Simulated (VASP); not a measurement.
HgI₂ (space group Cmc2_1): computed properties

Calculation: PBE GGA with D3 dispersion (Becke-Johnson damping), VASP's PBE PAW potentials (set 64) (plane waves; VASP).

```yaml
space_group: Cmc2_1 (36)
cell: a = 4.5522 Å, b = 7.5270 Å, c = 13.5703 Å, α = 90.00°, β = 90.00°, γ = 90.00°
volume_per_atom: 38.75 Å³/atom
density: 6.49 g/cm³
```

```
CELL_PARAMETERS angstrom
      2.27612    -3.76349     0.00000
      2.27612     3.76349     0.00000
      0.00000     0.00000    13.57025
ATOMIC_POSITIONS crystal
  Hg 0.34214 0.65786 0.99686
  Hg 0.65786 0.34214 0.49686
  I  0.08629 0.91371 0.85899
  I  0.91371 0.08629 0.35899
  I  0.60269 0.39731 0.13235
  I  0.39731 0.60269 0.63235
```

The structure comes from a measured HgI2 entry (Cmc2_1) of the Crystallography Open Database, whose conditions weren't checked. It was relaxed first. Symmetry was kept, so distortions that lower it aren't found.
